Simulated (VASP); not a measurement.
Computed with PBE GGA, VASP's PBE PAW potentials (set 64) (plane waves; VASP 6.6.1).

VASP ran on this input.

INCAR:
```
SYSTEM=W(110) slab
PREC=Normal; ENCUT=400; LREAL=.FALSE.
LASPH=.TRUE.
EDIFF=1E-5; NELM=100; NELMIN=4
ALGO=Normal; LMAXMIX=6
ISMEAR=1; SIGMA=0.1
GGA=PE
IBRION=2; NSW=50; ISIF=2
EDIFFG=-0.03
LWAVE=.TRUE.; LCHARG=.FALSE.
DIPOL=0.5 0.5 0.5
LDIPOL=.TRUE.; IDIPOL=3
```

File KPOINTS:
```
Automatic
0
G
  11 11 1
```

File POSCAR:
```
W(110) slab
1.0
  2.7601786759   0.0000000000   0.0000000000
 -0.9200592224   2.6023214770   0.0000000000
  0.0000000000   0.0000000000  30.9047563301
W
7
Cart
  0.9200597268   1.3011607385   8.6913446227
  0.0000000000   0.0000000000  10.9450121686
  0.9200597268   1.3011607385  13.1987106192
  0.0000000000   0.0000000000  15.4523781650
  0.9200597268   1.3011607385  17.7060457109
  0.0000000000   0.0000000000  19.9597441615
  0.9200597268   1.3011607385  22.2134117074
```

POTCAR, in this order: W_sv (PBE.64 set). Program: vasp_std.

Output

### OUTCAR
```
 ion  position               nearest neighbor table
   1  0.500  0.500  0.281-   2 2.76   2 2.76   2 3.19   2 3.19
   2  0.000  0.000  0.354-   1 2.76   1 2.76   3 2.76   3 2.76   1 3.19   1 3.19   3 3.19   3 3.19
  LATTYP: Found a base centered orthorhombic cell.
 ALAT       =     3.1871800503
 B/A-ratio  =     1.4142133783
 C/A-ratio  =     9.6965831370
 Subroutine PRICEL returns:
 Original cell was already a primitive cell.
 Subroutine GETGRP returns: Found  8 space group operations
The static configuration has the point symmetry D_2h.
The dynamic configuration has the point symmetry D_2h.
 Subroutine INISYM returns: Found  8 space group operations
 Subroutine IBZKPT returns following result:
 Found     36 irreducible k-points:

 Following reciprocal coordinates:
            Coordinates               Weight
  0.000000  0.000000  0.000000      1.000000
  0.090909  0.000000  0.000000      4.000000
  0.181818 -0.000000  0.000000      4.000000
  0.272727  0.000000  0.000000      4.000000
  0.363636  0.000000  0.000000      4.000000
  0.454545  0.000000  0.000000      4.000000
  0.090909  0.090909  0.000000      2.000000
...
```

### OSZICAR
```
...
DAV:   3    -0.877199482944E+02    0.42884E-02   -0.86655E-02  5192   0.164E+00    0.501E-01
DAV:   4    -0.877508733877E+02   -0.30925E-01   -0.17910E-01  5600   0.316E+00    0.669E-01
DAV:   5    -0.877190631628E+02    0.31810E-01   -0.15455E-01  5662   0.241E+00    0.143E-01
DAV:   6    -0.877191852308E+02   -0.12207E-03   -0.87244E-03  5422   0.623E-01    0.987E-02
DAV:   7    -0.877188499398E+02    0.33529E-03   -0.18377E-03  5200   0.356E-01    0.534E-02
DAV:   8    -0.877188419256E+02    0.80143E-05   -0.21004E-04  5190   0.957E-02    0.235E-02
DAV:   9    -0.877188413918E+02    0.53378E-06   -0.58362E-05  4288   0.623E-02
   2 F= -.87718841E+02 E0= -.87718847E+02  d E =-.518663E-01
       N       E                     dE             d eps       ncg     rms          rms(c)
DAV:   1    -0.877172474654E+02    0.15945E-02   -0.13391E-01  4542   0.383E+00    0.132E-01
DAV:   2    -0.877193251629E+02   -0.20777E-02   -0.22004E-02  4226   0.758E-01    0.857E-02
DAV:   3    -0.877193822588E+02   -0.57096E-04   -0.13976E-03  5328   0.246E-01    0.666E-02
DAV:   4    -0.877194433175E+02   -0.61059E-04   -0.23038E-03  5582   0.360E-01    0.581E-02
DAV:   5    -0.877192855220E+02    0.15780E-03   -0.86111E-04  5066   0.190E-01    0.156E-02
DAV:   6    -0.877192823970E+02    0.31250E-05   -0.91509E-05  4712   0.744E-02
   3 F= -.87719282E+02 E0= -.87719314E+02  d E =-.523073E-01
       N       E                     dE             d eps       ncg     rms          rms(c)
DAV:   1    -0.876989381796E+02    0.20347E-01   -0.18415E+00  4662   0.148E+01    0.458E-01
DAV:   2    -0.877260256478E+02   -0.27087E-01   -0.30254E-01  4206   0.301E+00    0.342E-01
DAV:   3    -0.877262328781E+02   -0.20723E-03   -0.94154E-03  5336   0.759E-01    0.217E-01
DAV:   4    -0.877300008847E+02   -0.37680E-02   -0.23511E-02  5562   0.100E+00    0.270E-01
DAV:   5    -0.877268687816E+02    0.31321E-02   -0.27539E-02  5784   0.130E+00    0.111E-01
DAV:   6    -0.877260103050E+02    0.85848E-03   -0.42860E-03  5552   0.557E-01    0.475E-02
DAV:   7    -0.877260161300E+02   -0.58250E-05   -0.26850E-04  4998   0.819E-02    0.477E-02
DAV:   8    -0.877259989852E+02    0.17145E-04   -0.51553E-05  4182   0.523E-02    0.209E-02
DAV:   9    -0.877260013410E+02   -0.23558E-05   -0.41085E-05  4112   0.455E-02
   4 F= -.87726001E+02 E0= -.87726053E+02  d E =-.671894E-02
       N       E                     dE             d eps       ncg     rms          rms(c)
DAV:   1    -0.877234359133E+02    0.25631E-02   -0.21037E-01  4654   0.501E+00    0.162E-01
DAV:   2    -0.877265444030E+02   -0.31085E-02   -0.34445E-02  4210   0.102E+00    0.119E-01
DAV:   3    -0.877265632778E+02   -0.18875E-04   -0.10059E-03  5332   0.245E-01    0.735E-02
DAV:   4    -0.877267682754E+02   -0.20500E-03   -0.14899E-03  5438   0.257E-01    0.636E-02
DAV:   5    -0.877266896352E+02    0.78640E-04   -0.22667E-03  5608   0.342E-01    0.436E-02
DAV:   6    -0.877265448066E+02    0.14483E-03   -0.64886E-04  5152   0.209E-01    0.135E-02
DAV:   7    -0.877265447373E+02    0.69293E-07   -0.25206E-05  3824   0.263E-02
   5 F= -.87726545E+02 E0= -.87726591E+02  d E =-.726234E-02
       N       E                     dE             d eps       ncg     rms          rms(c)
DAV:   1    -0.877265126501E+02    0.32157E-04   -0.24718E-03  4668   0.538E-01    0.186E-02
DAV:   2    -0.877265496539E+02   -0.37004E-04   -0.41415E-04  4292   0.111E-01    0.145E-02
DAV:   3    -0.877265501899E+02   -0.53602E-06   -0.13129E-05  3314   0.301E-02    0.936E-03
DAV:   4    -0.877265599878E+02   -0.97979E-05   -0.56400E-05  3536   0.537E-02
   6 F= -.87726560E+02 E0= -.87726595E+02  d E =-.727759E-02
       N       E                     dE             d eps       ncg     rms          rms(c)
DAV:   1    -0.877243951058E+02    0.21551E-02   -0.24374E-01  4676   0.553E+00    0.140E-01
DAV:   2    -0.877279436373E+02   -0.35485E-02   -0.39020E-02  4192   0.111E+00    0.853E-02
DAV:   3    -0.877286144751E+02   -0.67084E-03   -0.78294E-03  5598   0.682E-01    0.116E-01
DAV:   4    -0.877278176469E+02    0.79683E-03   -0.33325E-03  5788   0.424E-01    0.432E-02
DAV:   5    -0.877278344167E+02   -0.16770E-04   -0.16199E-04  4798   0.852E-02    0.941E-03
DAV:   6    -0.877278339925E+02    0.42426E-06   -0.21697E-05  3564   0.386E-02
   7 F= -.87727834E+02 E0= -.87727882E+02  d E =-.127400E-02
       N       E                     dE             d eps       ncg     rms          rms(c)
DAV:   1    -0.876996053807E+02    0.28229E-01   -0.21885E+00  4672   0.166E+01    0.416E-01
DAV:   2    -0.877313962232E+02   -0.31791E-01   -0.35056E-01  4182   0.329E+00    0.257E-01
DAV:   3    -0.877370062172E+02   -0.56100E-02   -0.64151E-02  5602   0.201E+00    0.341E-01
DAV:   4    -0.877303951159E+02    0.66111E-02   -0.28597E-02  5790   0.119E+00    0.134E-01
DAV:   5    -0.877305397098E+02   -0.14459E-03   -0.14931E-03  4770   0.273E-01    0.312E-02
DAV:   6    -0.877305368953E+02    0.28145E-05   -0.46364E-04  5614   0.197E-01    0.279E-02
DAV:   7    -0.877305166865E+02    0.20209E-04   -0.12855E-04  4964   0.107E-01    0.975E-03
DAV:   8    -0.877305186812E+02   -0.19948E-05   -0.16758E-05  3246   0.292E-02
   8 F= -.87730519E+02 E0= -.87730576E+02  d E =-.395869E-02
       N       E                     dE             d eps       ncg     rms          rms(c)
DAV:   1    -0.876061291449E+02    0.12439E+00   -0.87418E+00  4686   0.331E+01    0.833E-01
DAV:   2    -0.877340000514E+02   -0.12787E+00   -0.14095E+00  4184   0.661E+00    0.515E-01
DAV:   3    -0.877558384650E+02   -0.21838E-01   -0.24866E-01  5626   0.414E+00    0.684E-01
DAV:   4    -0.877300506805E+02    0.25788E-01   -0.11906E-01  5804   0.224E+00    0.273E-01
DAV:   5    -0.877306087415E+02   -0.55806E-03   -0.61298E-03  4778   0.585E-01    0.675E-02
DAV:   6    -0.877306077748E+02    0.96667E-06   -0.21509E-03  5592   0.426E-01    0.601E-02
DAV:   7    -0.877305057726E+02    0.10200E-03   -0.60869E-04  5392   0.230E-01    0.200E-02
DAV:   8    -0.877305167291E+02   -0.10957E-04   -0.76481E-05  4998   0.521E-02    0.107E-02
DAV:   9    -0.877305179112E+02   -0.11821E-05   -0.95147E-06  2944   0.280E-02
   9 F= -.87730518E+02 E0= -.87730571E+02  d E =-.395792E-02
       N       E                     dE             d eps       ncg     rms          rms(c)
DAV:   1    -0.876994767970E+02    0.31040E-01   -0.22705E+00  4694   0.169E+01    0.422E-01
DAV:   2    -0.877318881328E+02   -0.32411E-01   -0.36036E-01  4182   0.332E+00    0.253E-01
DAV:   3    -0.877370869668E+02   -0.51988E-02   -0.54498E-02  5604   0.175E+00    0.323E-01
DAV:   4    -0.877313191140E+02    0.57679E-02   -0.25240E-02  5822   0.125E+00    0.137E-01
DAV:   5    -0.877314694269E+02   -0.15031E-03   -0.16541E-03  4930   0.294E-01    0.357E-02
DAV:   6    -0.877314434732E+02    0.25954E-04   -0.62348E-04  5552   0.234E-01    0.287E-02
DAV:   7    -0.877314231614E+02    0.20312E-04   -0.11564E-04  4994   0.103E-01    0.975E-03
DAV:   8    -0.877314241317E+02   -0.97026E-06   -0.18187E-05  3264   0.320E-02
  10 F= -.87731424E+02 E0= -.87731480E+02  d E =-.486414E-02
       N       E                     dE             d eps       ncg     rms          rms(c)
DAV:   1    -0.877265737491E+02    0.48494E-02   -0.37276E-01  4596   0.654E+00    0.180E-01
DAV:   2    -0.877324165073E+02   -0.58428E-02   -0.62819E-02  4176   0.130E+00    0.120E-01
DAV:   3    -0.877329356548E+02   -0.51915E-03   -0.67286E-03  5458   0.646E-01    0.117E-01
DAV:   4    -0.877322993344E+02    0.63632E-03   -0.46724E-03  5548   0.500E-01    0.650E-02
DAV:   5    -0.877322704134E+02    0.28921E-04   -0.81107E-04  4794   0.204E-01    0.197E-02
DAV:   6    -0.877322633140E+02    0.70994E-05   -0.12139E-04  5016   0.809E-02    0.135E-02
DAV:   7    -0.877322606658E+02    0.26481E-05   -0.25718E-05  3480   0.419E-02
  11 F= -.87732261E+02 E0= -.87732320E+02  d E =-.836534E-03
```

### OUTCAR
```
------------------------ aborting loop because EDIFF is reached ----------------------------------------
  FORCE on cell =-STRESS in cart. coord.  units (eV):
  Direction    XX          YY          ZZ          XY          YZ          ZX
  --------------------------------------------------------------------------------------
  Total       -3.3778251     -3.6435011     -0.2740722     -0.3757230      0.0000000      0.0000000
  in kB      -24.3794710    -26.2969891     -1.9781178     -2.7117826      0.0000000      0.0000000
  external PRESSURE =     -17.5515260 kB  Pullay stress =       0.0000000 kB
  volume of cell :      221.98
      direct lattice vectors                 reciprocal lattice vectors
     2.760178676  0.000000000  0.000000000     0.362295386  0.128090712  0.000000000
    -0.920059222  2.602321477  0.000000000     0.000000000  0.384272277  0.000000000
     0.000000000  0.000000000 30.904756330     0.000000000  0.000000000  0.032357479
 POSITION                                       TOTAL-FORCE (eV/Angst)
 -----------------------------------------------------------------------------------
      0.92006      1.30116      8.77721         0.000000      0.000000      0.026999
     -0.00000      0.00000     10.94778        -0.000000     -0.000000     -0.018576
      0.92006      1.30116     13.20265         0.000000      0.000000     -0.006753
      0.00000      0.00000     15.45238        -0.000000      0.000000      0.000000
      0.92006      1.30116     17.70210        -0.000000     -0.000000      0.006753
      0.00000      0.00000     19.95697        -0.000000      0.000000      0.018576
      0.92006      1.30116     22.12755         0.000000     -0.000000     -0.026999
 -----------------------------------------------------------------------------------
    total drift:                                0.000000      0.000000      0.000000
  FREE ENERGIE OF THE ION-ELECTRON SYSTEM (eV)
  ---------------------------------------------------
  free  energy   TOTEN  =       -87.7322606658 eV

  energy  without entropy=      -87.7324385611  energy(sigma->0) =      -87.73231996

 reached required accuracy - stopping structural energy minimisation
```
(Selected blocks of OUTCAR.)

### CONTCAR
```
W(110) slab
   1.00000000000000
     2.7601786759000002    0.0000000000000000    0.0000000000000000
    -0.9200592224000000    2.6023214769999998    0.0000000000000000
     0.0000000000000000    0.0000000000000000   30.9047563300999997
  W
     7
Direct
     0.5000000000000000    0.5000000000000000    0.2840084035529916
     0.0000000000000000    0.0000000000000000    0.3542427053070475
     0.5000000000000000    0.5000000000000000    0.4272045882491484
     0.0000000000000000    0.0000000000000000    0.5000000000000000
     0.5000000000000000    0.5000000000000000    0.5727954117508518
     0.0000000000000000    0.0000000000000000    0.6457572946929526
     0.5000000000000000    0.5000000000000000    0.7159915964470084
```

The cell is a thin slab with vacuum, built from W (bcc): (110) face.
